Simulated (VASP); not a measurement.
## A VASP study of SbAs (LDA): structure first, properties next

What structure does SbAs take at this level, and what are its properties? The steps: relaxing cell and atoms (LDA), second relaxation, density, ELF and potential (LDA), band structure (LDA), density of states (LDA), independent-particle dielectric function (LDA), volume scan with LDA and fit for LDA. The start is a computed cell from the Materials Project.

Program: VASP 6.6.1. Level of theory: LDA; plane waves and PAW (Sb, As). Results are calculated unless marked as measured.

## (1) Set-up

Before any relaxation, the start is as follows. Symmetry: R3m, No. 160, trigonal system. The conventional cell has a = 4.065 Å, b = 4.065 Å, c = 11.150 Å, α = 90.00°, β = 90.00°, γ = 120.00°. Sb has 6 As at 2.73 to 3.30 Å nearest. As has 6 Sb at 2.73 to 3.30 Å nearest. Farther neighbours are not listed.

## (2) Relaxing cell and atoms (LDA)

The start need not lie at this functional's minimum. ISIF = 3 frees volume, shape and positions, and EDIFFG sets the threshold on forces and stress at which the search stops. LDA, the lowest rung, knows the local density alone.

File INCAR:

```
SYSTEM = SbAs
PREC = Accurate
ENCUT = 400
EDIFF = 1E-06
NELM = 100
ISMEAR = 0
SIGMA = 0.05
LREAL = .FALSE.
ALGO = Normal
GGA = CA
NBANDS = 11
LORBIT = 11
LWAVE = .FALSE.
LCHARG = .FALSE.
KPAR = 2
IBRION = 2
NSW = 60
ISIF = 3
EDIFFG = -0.01
```

File POSCAR:

```
SbAs
1.0
    2.0327141219      1.1735880455      3.7165943000
   -2.0327141219      1.1735880455      3.7165943000
    0.0000000000     -2.3471760909      3.7165943000
Sb As
1 1
Direct
    0.2290984100      0.2290984100      0.2290984100
    0.7708995900      0.7708995900      0.7708995900
```

File KPOINTS:

```
Automatic mesh
0
Gamma
6 6 6
0 0 0
```

Potentials, in the order of the species: Sb and As (LDA family, release 64).

Command:

```
> mpirun -np 2 vasp_std
```

What it wrote:

```text
[banner, memory and clock lines left out]
running    2 mpi-ranks, on    1 nodes
 distrk:  each k-point on    1 cores,    2 groups
 distr:  one band on    1 cores,    1 groups

 POSCAR found type information on POSCAR SbAs
 POSCAR found :  2 types and       2 ions
 LDA part: xc-table for (Slater(with rela. corr.)+CA(PZ))
 , standard interpolation
 POSCAR, INCAR and KPOINTS ok, starting setup
 FFT: planning ... GRIDC
 FFT: planning ... GRID_SOFT
 FFT: planning ... GRID
 WAVECAR not read
 entering main loop
       N       E                     dE             d eps       ncg     rms          rms(c)
DAV:   1     0.287400953726E+02    0.28740E+02   -0.33475E+03   704   0.598E+02
DAV:   2    -0.847462741770E+01   -0.37215E+02   -0.35934E+02   972   0.103E+02
DAV:   3    -0.102869745355E+02   -0.18123E+01   -0.18071E+01   847   0.264E+01
DAV:   4    -0.103011078534E+02   -0.14133E-01   -0.14132E-01   782   0.286E+00
DAV:   5    -0.103012488009E+02   -0.14095E-03   -0.14095E-03   852   0.299E-01    0.323E+00
DAV:   6    -0.102259001037E+02    0.75349E-01   -0.25516E-01   746   0.173E+00    0.198E+00
DAV:   7    -0.102170529101E+02    0.88472E-02   -0.29433E-02   821   0.886E-01    0.680E-01
DAV:   8    -0.102148137608E+02    0.22391E-02   -0.37271E-03   749   0.297E-01    0.870E-02
DAV:   9    -0.102147513733E+02    0.62387E-04   -0.62290E-04   809   0.133E-01    0.464E-02
DAV:  10    -0.102147525985E+02   -0.12252E-05   -0.27046E-05   794   0.336E-02    0.238E-02
DAV:  11    -0.102147525815E+02    0.17014E-07   -0.15615E-05   758   0.151E-02    0.418E-03
DAV:  12    -0.102147524908E+02    0.90671E-07   -0.13235E-06   412   0.673E-03
   1 F= -.10214752E+02 E0= -.10214354E+02  d E =-.102148E+02
 curvature:   0.00 expect dE= 0.000E+00 dE for cont linesearch  0.000E+00
 trial: gam= 0.00000 g(F)=  0.143E-04 g(S)=  0.696E-01 ort = 0.000E+00 (trialstep = 0.100E+01)
 search vector abs. value=  0.696E-01
 bond charge predicted
       N       E                     dE             d eps       ncg     rms          rms(c)
DAV:   1    -0.103185988205E+02   -0.10385E+00   -0.22240E+00   722   0.719E+00    0.136E+00
DAV:   2    -0.102584850312E+02    0.60114E-01   -0.73053E-02   734   0.154E+00    0.741E-01
DAV:   3    -0.102338957245E+02    0.24589E-01   -0.53500E-02   719   0.110E+00    0.195E-01
DAV:   4    -0.102334366192E+02    0.45911E-03   -0.13405E-03   827   0.219E-01    0.137E-01
DAV:   5    -0.102333147072E+02    0.12191E-03   -0.15906E-04   794   0.700E-02    0.509E-02
DAV:   6    -0.102333125837E+02    0.21236E-05   -0.11619E-05   746   0.217E-02    0.465E-03
DAV:   7    -0.102333121167E+02    0.46696E-06   -0.16387E-06   478   0.684E-03
   2 F= -.10233312E+02 E0= -.10232920E+02  d E =-.185596E-01
[... from here on, the cycles between the ionic steps are left out ...]
   3 F= -.10239132E+02 E0= -.10238740E+02  d E =-.243795E-01
   4 F= -.10249905E+02 E0= -.10249513E+02  d E =-.107733E-01
   5 F= -.10258922E+02 E0= -.10258531E+02  d E =-.197905E-01
   6 F= -.10258981E+02 E0= -.10258589E+02  d E =-.198487E-01
   7 F= -.10258880E+02 E0= -.10258488E+02  d E =0.100985E-03
   8 F= -.10259499E+02 E0= -.10259107E+02  d E =-.518011E-03
   9 F= -.10259622E+02 E0= -.10259230E+02  d E =-.123367E-03
 trial-energy change:   -0.000123  1 .order   -0.000123   -0.000195   -0.000051
 step:   1.5998(harm=  1.5998)  dis= 0.00169  next Energy=   -10.259631 (dE=-0.132E-03)
 bond charge predicted
       N       E                     dE             d eps       ncg     rms          rms(c)
DAV:   1    -0.102596358732E+02   -0.13943E-04   -0.44772E-04   773   0.121E-01    0.107E-02
DAV:   2    -0.102596327941E+02    0.30791E-05   -0.14008E-05   770   0.245E-02    0.597E-03
DAV:   3    -0.102596314058E+02    0.13883E-05   -0.45321E-06   827   0.111E-02    0.118E-03
DAV:   4    -0.102596314207E+02   -0.14978E-07   -0.43606E-07   385   0.437E-03
  10 F= -.10259631E+02 E0= -.10259240E+02  d E =-.132725E-03
 curvature:  -0.88 expect dE=-0.166E-05 dE for cont linesearch -0.614E-09
 trial: gam= 0.00872 g(F)=  0.127E-05 g(S)=  0.617E-06 ort = 0.357E-06 (trialstep = 0.126E+01)
 search vector abs. value=  0.191E-05
 reached required accuracy - stopping structural energy minimisation
```

The job ended after 52 s (2 MPI ranks of Intel Xeon Platinum 8488C (Sapphire Rapids), shared host; peak memory 0.3 GiB; 1.7 min of CPU time).

The logs omit lines about the potential files and the build; timing stands in the text.

From OUTCAR (step 2):

```text
ion  position               nearest neighbor table
   1  0.229  0.229  0.229-   2 2.73   2 2.73   2 2.73   2 3.30   2 3.30   2 3.30
   2  0.771  0.771  0.771-   1 2.73   1 2.73   1 2.73   1 3.30   1 3.30   1 3.30

  LATTYP: Found a trigonal (rhomboedric) cell.
 ALAT       =     4.3957148216
 COS(alpha) =     0.5723154261

 Subroutine GETGRP returns: Found  6 space group operations
 (whereof  6 operations were pure point group operations)

The static configuration has the point symmetry C_3v.

 Found     32 irreducible k-points:

   k-points           NKPTS =     32   k-points in BZ     NKDIM =     32   number of bands    NBANDS=     11

   dimension x,y,z NGX =    30 NGY =   30 NGZ =   30
   dimension x,y,z NGXF=    60 NGYF=   60 NGZF=   60

   ENCUT  =  400.0 eV  29.40 Ry    5.42 a.u.   7.17  7.17  7.17*2*pi/ulx,y,z

   NELECT =      10.0000    total number of electrons

 k-points in reciprocal lattice and weights: Automatic mesh
   0.00000000  0.00000000  0.00000000       0.005
   0.16666667  0.00000000  0.00000000       0.028
   0.33333333  0.00000000  0.00000000       0.028
   0.50000000  0.00000000  0.00000000       0.014
   0.16666667  0.16666667  0.00000000       0.028
   0.33333333  0.16666667  0.00000000       0.056
   0.50000000  0.16666667  0.00000000       0.056
  -0.33333333  0.16666667  0.00000000       0.056
  -0.16666667  0.16666667  0.00000000       0.028
[...]
-0.33333333  0.50000000  0.33333333       0.028
   0.50000000  0.50000000  0.50000000       0.005

 average (electrostatic) potential at core
       1 -87.1430       2 -51.4939

 E-fermi :   6.9525

 k-point     1 :       0.0000    0.0000    0.0000
  band No.  band energies     occupation
      1      -7.1217      2.00000
      2       1.7474      2.00000
      3       4.6974      2.00000
      4       4.9470      2.00000
      5       4.9470      2.00000
      6       9.2630      0.00000
      7      10.0319      0.00000
      8      10.0319      0.00000
      9      12.5986      0.00000
     10      12.5986      0.00000
    ...

 k-point     2 :       0.1667    0.0000    0.0000
  band No.  band energies     occupation
      1      -6.7861      2.00000
      2       0.4656      2.00000
      3       4.7202      2.00000
      4       4.8664      2.00000
      5       5.4225      2.00000
      6       8.9485      0.00000
      7       9.2324      0.00000
      8       9.2888      0.00000
      9      11.9560      0.00000
     10      12.5857      0.00000
    ...

 k-point     3 :       0.3333    0.0000    0.0000
  band No.  band energies     occupation
      1      -5.8168      2.00000
      2      -1.7560      2.00000
      3       4.7679      2.00000
      4       4.7710      2.00000
      5       5.9764      2.00000
      6       7.6980      0.00000
      7       7.9428      0.00000
      8       8.0851      0.00000
      9      13.1568      0.00000
     10      14.0845      0.00000
    ...

  Total        0.0002725      0.0002725     -0.0050447      0.0000000     -0.0000000      0.0000000
  in kB        0.0088380      0.0088380     -0.1636391      0.0000000     -0.0000000      0.0000000
  external PRESSURE =      -0.0486544 kB  Pullay stress =       0.0000000 kB

  energy-cutoff  :      400.00
  volume of cell :       49.39
      direct lattice vectors                 reciprocal lattice vectors
     2.015453753  1.163622767  3.510107645     0.248083093  0.143230840  0.094963849
    -2.015453753  1.163622767  3.510107645    -0.248083093  0.143230840  0.094963849
    -0.000000000 -2.327245534  3.510107645     0.000000000 -0.286461681  0.094963849

 POSITION                                       TOTAL-FORCE (eV/Angst)
 -----------------------------------------------------------------------------------
     -0.00000      0.00000      2.45378        -0.000000      0.000000      0.003633
     -0.00000      0.00000      8.07652         0.000000     -0.000000     -0.003633
 -----------------------------------------------------------------------------------
    total drift:                                0.000000      0.000000      0.000228

  FREE ENERGIE OF THE ION-ELECTRON SYSTEM (eV)
  ---------------------------------------------------
  free  energy   TOTEN  =       -10.2596314207 eV

  energy  without entropy=      -10.2588478240  energy(sigma->0) =      -10.25923962

 reached required accuracy - stopping structural energy minimisation

 total charge
# of ion       s       p       d       tot
------------------------------------------
    1        1.234   1.123   0.051   2.408
    2        1.303   1.398   0.039   2.740
--------------------------------------------------
tot          2.537   2.521   0.090   5.148

[... 3 further parts left out ...]
```

CONTCAR:

```
SbAs
   1.00000000000000
     2.0154537533701191    1.1636227670807555    3.5101076446999158
    -2.0154537533701191    1.1636227670807555    3.5101076446999158
    -0.0000000000000000   -2.3272455340679565    3.5101076447016597
  Sb              As
     1     1
Direct
     0.2330207326827262    0.2330207326827262    0.2330207326827262
     0.7669772673172719    0.7669772673172719    0.7669772673172718
```

The k-mesh is coarse for a metal. The run keeps the 6 symmetry operations of its start, so it cannot find a distortion of lower symmetry.

Step by step:

```
step  energy less that of the first step (eV)  largest force (eV/Å)  pressure (GPa)  volume (Å³)
   1                                   0.0000                0.0122           -2.92        53.20
   2                                  -0.0186                0.4727            1.81        49.54
   3                                  -0.0244                0.3170            0.12        50.69
   4                                  -0.0352                0.2087            0.15        50.17
   5                                  -0.0442                0.0050            0.48        49.01
   6                                  -0.0442                0.0099            0.44        49.10
   7                                  -0.0441                0.0573           -0.58        49.74
   8                                  -0.0447                0.0226           -0.05        49.40
   9                                  -0.0449                0.0031           -0.02        49.40
  10                                  -0.0449                0.0036            0.00        49.39
```

```
conventional cell, symmetrised  before   after  change
                         a (Å)   4.065   4.031  -0.8 %
                         b (Å)   4.065   4.031  -0.8 %
                         c (Å)  11.150  10.530  -5.6 %
              volume (Å³/atom)   26.60   24.70  -7.2 %
```

The atoms that moved most (Å, as changes of fractional coordinates times the final cell):

```
atom     dx     dy      dz  length
 Sb1  0.000  0.000   0.041   0.041
 As2  0.000  0.000  -0.041   0.041
```

The relaxed structure:

```xyz
2
Lattice="2.0155 1.1636 3.5101 -2.0155 1.1636 3.5101 0.0000 -2.3272 3.5101" Properties=species:S:1:pos:R:3 pbc="T T T"
Sb    0.0000    0.0000    2.4538
As    0.0000    0.0000    8.0765
```

This step gave:

- electrons: 10
- bands: 11
- irreducible k-points: 32
- symmetry operations: 6
- free energy (TOTEN): -10.26 eV
- energy at zero smearing: -10.26 eV
- Fermi energy: 6.952 eV
- pressure: -0.004865 GPa
- metallic: yes
- SCF cycles over all ionic steps: 61

It ends with a largest force of 0.004 eV/Å and a pressure of 0.00 GPa.

## (3) Second relaxation

A relaxation keeps the plane waves of the cell it began with, so it is repeated from the new cell, on a basis made for it.

INCAR is that of step 2.

File POSCAR:

```
SbAs
1.0
    2.0154537534      1.1636227671      3.5101076447
   -2.0154537534      1.1636227671      3.5101076447
    0.0000000000     -2.3272455341      3.5101076447
Sb As
1 1
Direct
    0.2330207327      0.2330207327      0.2330207327
    0.7669772673      0.7669772673      0.7669772673
```

KPOINTS is that of step 2.

Command:

```
> mpirun -np 2 vasp_std
```

What it wrote:

```text
[... set-up lines as in an earlier step ...]
 entering main loop
       N       E                     dE             d eps       ncg     rms          rms(c)
DAV:   1     0.289060244110E+02    0.28906E+02   -0.33047E+03   704   0.591E+02
DAV:   2    -0.851227311611E+01   -0.37418E+02   -0.36062E+02   928   0.106E+02
DAV:   3    -0.103312195882E+02   -0.18189E+01   -0.18118E+01   852   0.267E+01
DAV:   4    -0.103460880738E+02   -0.14868E-01   -0.14868E-01   799   0.288E+00
DAV:   5    -0.103462167831E+02   -0.12871E-03   -0.12871E-03   835   0.289E-01    0.346E+00
DAV:   6    -0.102701551778E+02    0.76062E-01   -0.24139E-01   746   0.172E+00    0.211E+00
DAV:   7    -0.102613511556E+02    0.88040E-02   -0.32612E-02   827   0.893E-01    0.705E-01
DAV:   8    -0.102593132475E+02    0.20379E-02   -0.39778E-03   746   0.304E-01    0.928E-02
DAV:   9    -0.102592532439E+02    0.60004E-04   -0.60778E-04   797   0.134E-01    0.484E-02
DAV:  10    -0.102592538043E+02   -0.56040E-06   -0.25871E-05   806   0.332E-02    0.243E-02
DAV:  11    -0.102592533249E+02    0.47942E-06   -0.14986E-05   770   0.149E-02    0.410E-03
DAV:  12    -0.102592532558E+02    0.69074E-07   -0.11612E-06   421   0.653E-03
   1 F= -.10259253E+02 E0= -.10258861E+02  d E =-.102593E+02
 curvature:   0.00 expect dE= 0.000E+00 dE for cont linesearch  0.000E+00
 trial: gam= 0.00000 g(F)=  0.117E-05 g(S)=  0.823E-06 ort = 0.000E+00 (trialstep = 0.100E+01)
 search vector abs. value=  0.200E-05
 reached required accuracy - stopping structural energy minimisation
```

Elapsed: 7.2 s, on 2 MPI ranks; peak memory 0.27 GiB; 13 s of CPU time.

OUTCAR, selected parts (step 3):

```text
  LATTYP: Found a trigonal (rhomboedric) cell.
 ALAT       =     4.2115231750
 COS(alpha) =     0.5419664603

The static configuration has the point symmetry C_3v.

 Found     32 irreducible k-points:

   dimension x,y,z NGX =    28 NGY =   28 NGZ =   28
   dimension x,y,z NGXF=    56 NGYF=   56 NGZF=   56

   ENCUT  =  400.0 eV  29.40 Ry    5.42 a.u.   6.87  6.87  6.87*2*pi/ulx,y,z

   NELECT =      10.0000    total number of electrons

 E-fermi :   6.9525

 k-point     1 :       0.0000    0.0000    0.0000
  band No.  band energies     occupation
      1      -7.1218      2.00000
      2       1.7474      2.00000
      3       4.6974      2.00000
      4       4.9470      2.00000
      5       4.9470      2.00000
      6       9.2631      0.00000
      7      10.0319      0.00000
      8      10.0319      0.00000
      9      12.5986      0.00000
     10      12.5986      0.00000
    ...

 k-point     2 :       0.1667    0.0000    0.0000
  band No.  band energies     occupation
      1      -6.7862      2.00000
      2       0.4656      2.00000
      3       4.7203      2.00000
      4       4.8664      2.00000
      5       5.4225      2.00000
      6       8.9486      0.00000
      7       9.2324      0.00000
      8       9.2888      0.00000
      9      11.9560      0.00000
     10      12.5857      0.00000
    ...

  Total        0.0004605      0.0004605     -0.0058058      0.0000000     -0.0000000      0.0000000
  in kB        0.0149391      0.0149391     -0.1883270      0.0000000     -0.0000000      0.0000000
  external PRESSURE =      -0.0528163 kB  Pullay stress =       0.0000000 kB

  energy-cutoff  :      400.00
  volume of cell :       49.39
      direct lattice vectors                 reciprocal lattice vectors
     2.015453753  1.163622767  3.510107645     0.248083093  0.143230840  0.094963849
    -2.015453753  1.163622767  3.510107645    -0.248083093  0.143230840  0.094963849
     0.000000000 -2.327245534  3.510107645     0.000000000 -0.286461681  0.094963849

 POSITION                                       TOTAL-FORCE (eV/Angst)
 -----------------------------------------------------------------------------------
      0.00000      0.00000      2.45378         0.000000      0.000000      0.003486
      0.00000      0.00000      8.07652         0.000000     -0.000000     -0.003486
 -----------------------------------------------------------------------------------
    total drift:                                0.000000     -0.000000      0.000243

  FREE ENERGIE OF THE ION-ELECTRON SYSTEM (eV)
  ---------------------------------------------------
  free  energy   TOTEN  =       -10.2592532558 eV

  energy  without entropy=      -10.2584696591  energy(sigma->0) =      -10.25886146

[... 4 parts as in an earlier step ...]

[... 7 further parts left out ...]
```

CONTCAR:

```
SbAs
   1.00000000000000
     2.0154537534000001    1.1636227670999999    3.5101076447000001
    -2.0154537534000001    1.1636227670999999    3.5101076447000001
     0.0000000000000000   -2.3272455340999998    3.5101076447000001
  Sb              As
     1     1
Direct
     0.2330207326999982    0.2330207326999982    0.2330207326999982
     0.7669772672999997    0.7669772672999997    0.7669772672999997
```

Little changed from the start: no atom moved by 0.005 Å and no cell edge by 0.1 %.

Numbers from this step:

- pressure: -0.005282 GPa
- SCF cycles over all ionic steps: 12

It ends with a largest force of 0.003 eV/Å and a pressure of -0.01 GPa. The volume moved by under 0.01 %: the run met its threshold at the first step.

(Part 1 of 4 ends here.)

[Lines on the potential files, build, host, timing and source positions are cut from VASP's logs without a mark.]

[Logs are printed without paths, hosts, clocks, repeated set-up lines and the standing remarks that a program may print on its own settings, such as how far it seeks lower states.]

[Hosts, paths, dates, database ids (printed as entryN), source tags and the programs' standing remarks are cut or masked in the printed files.]

[A measured line is paired with the nearest computed mode of its activity, which favours agreement.]

[In band tables of VASP the shares of atoms and orbitals are scaled to a sum of 1 inside the atoms' spheres.]
